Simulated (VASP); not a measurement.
# CoP (relaxed from the zinc blende structure, space group F-43m): computed properties

All values below come from PBEsol GGA, VASP's PBE PAW potentials (set 64) (plane waves; VASP 6.6.1).

For CoP, the space group comes out as F-43m (216). The cell comes out as a = b = c = 4.9059 Å, α = β = γ = 90.00°, the volume per atom is 14.76 Å³/atom and the band gap (over mesh and band path) comes out as none (metal, semimetal or under 0.01 eV). The density is 5.06 g/cm³.

Space group F-43m (No. 216); a = b = c = 4.906 Å, α = β = γ = 90.00°

```tsv
atom	site	symmetry	x	y	z
Co	4a	-43m	0.0000	0.0000	0.0000
P	4d	-43m	0.7500	0.7500	0.7500
```
(The calculation used a cell of 2 atoms; values per cell refer to that cell.)

The structure was generated: CoP was put into the zinc blende type (F-43m), which need not be its known phase. It was relaxed first, which changed the volume by -24 %. Symmetry was kept, so distortions that lower it aren't found.
